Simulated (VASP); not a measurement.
Here is the system:

```yaml
crystal:
  lattice:
    - [1.87986, -3.25601, 0.00000]
    - [1.87986, 3.25601, 0.00000]
    - [0.00000, 0.00000, 6.06087]
  atoms:
    - { symbol: Pt, position: [0.00000, 0.00000, 0.01650] }
    - { symbol: Se, position: [0.33333, 0.66667, 0.21486] }
    - { symbol: Se, position: [0.66667, 0.33333, 0.78514] }
```

The numbers are results of PBE GGA, VASP's PBE PAW potentials (set 64) (plane waves; VASP), not measurements. Settings: 480 eV cut-off, 6×6×4 Γ-centred mesh, Gaussian smearing of 0.050 eV, potentials Pt Se.

Without a dispersion term in the relaxation, distances and binding between the weakly bound layers, chains or molecules are unreliable, and so is what depends on them.

Problem. Give the force on each atom (eV/Å).

Solution. 
| atom | Fx | Fy | Fz |
|---|---|---|---|
| Pt1 | 0.000 | 0.000 | -1.583 |
| Se2 | 0.000 | 0.000 | 0.850 |
| Se3 | 0.000 | 0.000 | 0.733 |

Problem. Give the stress tensor in GPa (positive for a compressed cell).

Solution. 
```
0.35  0.00  0.00
0.00  0.35  0.00
0.00  0.00  0.11
```
The pressure is its mean diagonal, 0.27 GPa.

The compound is PtSe2 in the 1T layered structure. This cell was strained or had an atom moved on purpose.
